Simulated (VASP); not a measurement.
# AsRu (CsCl type) (Pm-3m) in VASP: relaxation of cell and atoms with PBEsol

Aim: the relaxation of cell and atoms of AsRu (CsCl type) with PBEsol.

Program: VASP 6.6.1. These are calculated values, not measurements. Logs are shortened: lines on timing, memory, paths and dates and some standing lists are left out, and cuts for length are marked.

**1. The cell of the first run**

It takes space group Pm-3m (No. 221, cubic). The conventional cell has a = 2.914 Å, b = 2.914 Å, c = 2.914 Å, α = 90.00°, β = 90.00°, γ = 90.00°. Ru (site symmetry m-3m) has 8 As at 2.52 Å and 6 Ru at 2.91 Å within 3.3 Å. Within 3.3 Å of As (site symmetry m-3m) lie 8 Ru at 2.52 Å and 6 As at 2.91 Å.

**2. Relaxation of cell and atoms, PBEsol**

INCAR reads:

```
SYSTEM = AsRu
PREC = Accurate
ENCUT = 600
EDIFF = 1E-7
ISMEAR = -1
SIGMA = 0.1
LREAL = .False.
LASPH = .True.
NELM = 80
ALGO = Normal
ISIF = 3
LWAVE = .False.
LCHARG = .False.
GGA = PS
IBRION = 2
NSW = 60
EDIFFG = -0.005
```

KPOINTS reads:

```
Automatic mesh
0
Gamma
  14 14 14
  0 0 0
```

POSCAR reads:

```
AsRu
1.0
    2.9143509887      0.0000000000      0.0000000000
    0.0000000000      2.9143509887      0.0000000000
    0.0000000000      0.0000000000      2.9143509887
Ru As
1 1
Direct
    0.0000000000      0.0000000000      0.0000000000
    0.5000000000      0.5000000000      0.5000000000
```

Potentials or basis: VASP PAW PBE potentials, release 64 (Ru_pv, As).

Launch:

```console
cat potpaw_PBE.64/Ru_pv/POTCAR potpaw_PBE.64/As/POTCAR > POTCAR
mpirun -np 1 vasp_std > vasp.out
```

OUTCAR:

```text
SYSTEM = AsRu
   PREC = Accurate
   ENCUT = 600
   EDIFF = 1E-7
   ISMEAR = -1
   LREAL = .False.
   LASPH = .True.
   NELM = 80
   ISIF = 3
   GGA = PS
   IBRION = 2
   NSW = 60
   EDIFFG = -0.005

 ion  position               nearest neighbor table
   1  0.000  0.000  0.000-   2 2.52   2 2.52   2 2.52   2 2.52   2 2.52   2 2.52   2 2.52   2 2.52

   2  0.500  0.500  0.500-   1 2.52   1 2.52   1 2.52   1 2.52   1 2.52   1 2.52   1 2.52   1 2.52

  LATTYP: Found a simple cubic cell.
 ALAT       =     2.9143509887

  Lattice vectors:

 A1 = (   2.9143509887,   0.0000000000,   0.0000000000)
 A2 = (   0.0000000000,   2.9143509887,   0.0000000000)
 A3 = (   0.0000000000,   0.0000000000,   2.9143509887)

Analysis of symmetry for initial positions (statically):
=====================================================================
 Subroutine PRICEL returns:
 Original cell was already a primitive cell.

 Routine SETGRP: Setting up the symmetry group for a
 simple cubic supercell.

 Subroutine GETGRP returns: Found 48 space group operations
 (whereof 48 operations were pure point group operations)
 out of a pool of 48 trial point group operations.

The static configuration has the point symmetry O_h .

Analysis of symmetry for dynamics (positions and initial velocities):
=====================================================================
 Subroutine PRICEL returns:
 Original cell was already a primitive cell.

 Routine SETGRP: Setting up the symmetry group for a
 simple cubic supercell.

 Subroutine GETGRP returns: Found 48 space group operations
 (whereof 48 operations were pure point group operations)
 out of a pool of 48 trial point group operations.

The dynamic configuration has the point symmetry O_h .

 Subroutine INISYM returns: Found 48 space group operations
 (whereof 48 operations are pure point group operations),
 and found     1 'primitive' translations

----------------------------------------------------------------------------------------

                                     Primitive cell

  volume of cell :      24.7529

  direct lattice vectors                    reciprocal lattice vectors
     2.914350989  0.000000000  0.000000000     0.343129569  0.000000000  0.000000000
     0.000000000  2.914350989  0.000000000     0.000000000  0.343129569  0.000000000
     0.000000000  0.000000000  2.914350989     0.000000000  0.000000000  0.343129569

  length of vectors
     2.914350989  2.914350989  2.914350989     0.343129569  0.343129569  0.343129569

  position of ions in fractional coordinates (direct lattice)
     0.000000000  0.000000000  0.000000000
     0.500000000  0.500000000  0.500000000

  ion indices of the primitive-cell ions
   primitive index   ion index
                 1           1
                 2           2

----------------------------------------------------------------------------------------

 KPOINTS: Automatic mesh

Automatic generation of k-mesh.
 Grid dimensions read from file:
 generate k-points for:   14   14   14

 Generating k-lattice:

  Cartesian coordinates                     Fractional coordinates (reciprocal lattice)
     0.024509255  0.000000000  0.000000000     0.071428571  0.000000000  0.000000000
     0.000000000  0.024509255  0.000000000     0.000000000  0.071428571  0.000000000
     0.000000000  0.000000000  0.024509255     0.000000000  0.000000000  0.071428571

  Length of vectors
     0.024509255  0.024509255  0.024509255

  Shift w.r.t. Gamma in fractional coordinates (k-lattice)
     0.000000000  0.000000000  0.000000000

 Subroutine IBZKPT returns following result:
 ===========================================

 Found    120 irreducible k-points:

 Following reciprocal coordinates:
            Coordinates               Weight
  0.000000  0.000000  0.000000      1.000000
  0.071429  0.000000  0.000000      6.000000
  0.142857  0.000000  0.000000      6.000000
  0.214286  0.000000  0.000000      6.000000
  0.285714  0.000000  0.000000      6.000000
  0.357143  0.000000  0.000000      6.000000
[... 16 lines left out ...]
  0.285714  0.214286  0.000000     24.000000
  0.357143  0.214286  0.000000     24.000000
 [... further k-points ...]
   k-points           NKPTS =    120   k-points in BZ     NKDIM =    120   number of bands    NBANDS=     13
   number of dos      NEDOS =    301   number of ions     NIONS =      2
   total plane-waves  NPLWV =  13824
   dimension x,y,z NGX =    24 NGY =   24 NGZ =   24
   dimension x,y,z NGXF=    48 NGYF=   48 NGZF=   48
   ions per type =               1   1
   NGX,Y,Z   is equivalent  to a cutoff of  13.69, 13.69, 13.69 a.u.
   NGXF,Y,Z  is equivalent  to a cutoff of  27.38, 27.38, 27.38 a.u.
 SYSTEM =  AsRu
   PREC   = accura    normal or accurate (medium, high low for compatibility)
   ISTART =      0    job   : 0-new  1-cont  2-samecut
   ICHARG =      2    charge: 1-file 2-atom 10-const
   ISPIN  =      1    spin polarized calculation?
   LNONCOLLINEAR =      F non collinear calculations
   LSORBIT =      F    spin-orbit coupling
   LASPH  =      T    aspherical Exc in radial PAW
   ENCUT  =  600.0 eV  44.10 Ry    6.64 a.u.   5.82  5.82  5.82*2*pi/ulx,y,z
   NELM   =     80;   NELMIN=  2; NELMDL= -5     # of ELM steps
   EDIFF  = 0.1E-06   stopping-criterion for ELM
   LREAL  =      F    real-space projection
   EDIFFG = -.5E-02   stopping-criterion for IOM
   NSW    =     60    number of steps for IOM
   IBRION =      2    ionic relax: 0-MD 1-quasi-New 2-CG
   NFREE  =      1    steps in history (QN), initial steepest desc. (CG)
   ISIF   =      3    stress and relaxation
   ISYM   =      2    0-nonsym 1-usesym 2-fastsym
   POTIM  = 0.5000    time-step for ionic-motion
   TEBEG  =    0.0;   TEEND  =   0.0 temperature during run
   PSTRESS=    0.0 pullay stress
   NELECT =      19.0000    total number of electrons
   NUPDOWN=      -1.0000    fix difference up-down
   EMIN   =  10.00;   EMAX   =-10.00  energy-range for DOS
   EFERMI =   0.00;   METHOD = LEGACY
   ISMEAR =    -1;   SIGMA  =   0.10  broadening in eV -4-tet -1-fermi 0-gaus
   EFERMI_NEDOS =   21; number of points for ismear=-14 and -15
   IALGO  =     38    algorithm
   IMIX   =      4    mixing-type and parameters
     AMIX     =   0.40;   BMIX     =  1.00
     AMIX_MAG =   1.60;   BMIX_MAG =  1.00
  volume/ion in A,a.u.               =      12.38        83.52
  Fermi-wavevector in a.u.,A,eV,Ry     =   1.498940  2.832585 30.569847  2.246820
  Thomas-Fermi vector in A             =   2.610634
   LORBIT       =      0    0 simple, 1 ext, 2 COOP (PROOUT), +10 PAW based schemes
   GGA     = PS    functional components
   LHFCALC =     F    Hartree Fock is set to
   AEXX    =    0.0000 exact exchange contribution
   IVDW    =     0    specifies the selected vdW correction
   LEPSILON=     F    determine dielectric tensor
   LRPA    =     F    only Hartree local field effects (RPA)
 conjugate gradient relaxation of ions
 non-spin polarized calculation
  energy-cutoff  :      600.00
  volume of cell :       24.75
 maximum number of plane-waves:       846
 NGX is ok and might be reduce to    24
   NGX = 11   NGY = 11   NGZ = 11

--------------------------------------- Ionic step        1  -------------------------------------------

 number of electron      19.0000004 magnetization

 Free energy of the ion-electron system (eV)
  ---------------------------------------------------
  ext. energy  EPLUGINS =         0.00000000
  ---------------------------------------------------
  free energy    TOTEN  =       -14.99300849 eV

  energy without entropy =      -14.93320819  energy(sigma->0) =      -14.96310834

------------------------ aborting loop because EDIFF is reached ----------------------------------------

  FORCE on cell =-STRESS in cart. coord.  units (eV):
  Direction    XX          YY          ZZ          XY          YZ          ZX
  --------------------------------------------------------------------------------------
  -------------------------------------------------------------------------------------
  Total        5.9870395      5.9870395      5.9870395     -0.0000000     -0.0000000     -0.0000000
  in kB      387.5226969    387.5226969    387.5226969     -0.0000000     -0.0000000     -0.0000000
  external PRESSURE =     387.5226969 kB  Pullay stress =       0.0000000 kB
[... 21 lines left out ...]
  energy  without entropy=      -14.9332081911  energy(sigma->0) =      -14.96310834

--------------------------------------- Ionic step        2  -------------------------------------------

 number of electron      18.9999992 magnetization

 E-fermi :   7.2079     XC(G=0): -11.6815

 val. band max:        7.1902591538   @ k =   0.2857   0.2857   0.1429
 cond. band min:       7.2127739196   @ k =   0.3571   0.3571   0.0714
 fundamental gap:      0.0225147658
 Fermi energy:         7.2078808767

 k-point     1 :       0.0000    0.0000    0.0000
  band No.  band energies     occupation
      1     -35.0695      2.00000
      2     -35.0695      2.00000
      3     -35.0695      2.00000
      4      -5.5314      2.00000
      5       4.4425      2.00000
      6       4.4425      2.00000
      7       6.6691      1.99090
      8       6.6691      1.99090
      9       6.6691      1.99090
     10       7.6569      0.02218
     11       7.6569      0.02218
     12       7.6569      0.02218
     13      10.4699      0.00000
[... 473 lines left out ...]
  energy  without entropy=      -15.2891518233  energy(sigma->0) =      -15.32242123

--------------------------------------- Ionic step        5  -------------------------------------------

 number of electron      19.0000006 magnetization

 Free energy of the ion-electron system (eV)
  ---------------------------------------------------
  ext. energy  EPLUGINS =         0.00000000
  ---------------------------------------------------
  free energy    TOTEN  =       -15.35580039 eV

  energy without entropy =      -15.28930994  energy(sigma->0) =      -15.32255517

 E-fermi :  11.3866     XC(G=0): -13.1167

 val. band max:       11.3821770548   @ k =   0.2857   0.2857   0.0000
 cond. band min:      11.3936139526   @ k =   0.1429   0.0714   0.0714
 fundamental gap:      0.0114368978
 Fermi energy:        11.3866422884

 k-point     1 :       0.0000    0.0000    0.0000
  band No.  band energies     occupation
      1     -31.5246      2.00000
      2     -31.5246      2.00000
      3     -31.5246      2.00000
      4      -3.8094      2.00000
      5       6.7918      2.00000
      6       6.7918      2.00000
      7      10.2953      1.99996
      8      10.2953      1.99996
      9      10.2953      1.99996
     10      11.6534      0.12985
     11      11.6534      0.12985
     12      11.6534      0.12985
     13      17.3745      0.00000
[... 397 lines left out ...]
  FREE ENERGIE OF THE ION-ELECTRON SYSTEM (eV)
  ---------------------------------------------------
  free  energy   TOTEN  =       -15.3558003878 eV

  energy  without entropy=      -15.2893099442  energy(sigma->0) =      -15.32255517

 reached required accuracy - stopping structural energy minimisation
```

Wall time 1.7 min (1 thread of Intel Xeon 8259CL, shared host); peak memory 0.19 GiB.

What came out:

* Free energy: -15.3558 eV
* Relaxed volume: 14.08 Å³/atom
* Relaxed cell: a = 3.042 Å, b = 3.042 Å, c = 3.042 Å, α = 90.00°, β = 90.00°, γ = 90.00°
* Space group after relaxing (to 0.1 Å): Pm-3m (No. 221)
* Energy gained by relaxing: 181.4 meV/atom
* Ionic steps: 5
* Pressure after relaxing: 0.0 GPa
* Band gap on the k mesh: zero (an odd number of electrons rules out a gap without spin polarisation)

The path:
```csv
step,energy change (eV),largest force (eV/Å),pressure (GPa),volume (Å³)
1,0.0000,0.0000,38.75,24.75
2,0.7666,0.0000,-30.79,37.10
3,-0.3598,0.0000,-2.67,28.52
4,-0.3627,0.0000,-0.52,28.23
5,-0.3628,0.0000,0.04,28.15
```

Final structure:
```
Ru As
1.0
     3.04214    0.00000    0.00000
     0.00000    3.04214    0.00000
     0.00000    0.00000    3.04214
Ru As
1 1
Direct
  0.00000 0.00000 0.00000
  0.50000 0.50000 0.50000
```

Caveat: the PAW data sets were made with another functional, which shifts forces and pressure a little.
